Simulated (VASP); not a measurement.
Cost and result of VASP (PAW) for the lattice constant a of Lu (hcp). Static lattice, with the 4f shell frozen in the core. The cost counts the five points of the equation of state, at the same mesh and cut-off for every level. With PBE it took about 5 core-minutes. Costs are core time on shared hosts, one run each; read them as rough ratios.

```
level    k-mesh  cut-off (eV)  lattice constant a (Å)         cost over PBE
------  -------  ------------  ----------------------  --------------------
PBEsol  12×12×7           520                   3.463  within a factor of 2
PBE     12×12×7           520                   3.523             reference
r2SCAN  12×12×7           520                   3.518         about 6 times
SCAN    12×12×7           520                       ?                     ?
```

### Question
Complete the blanks.

### Answer

- SCAN, lattice constant a (Å): 3.487
- SCAN, cost over PBE: about 7 times

Left out are levels that failed, ran on another kind of processor or have no fit band path; at most nine are shown.

The compound is Lu in the hcp structure.
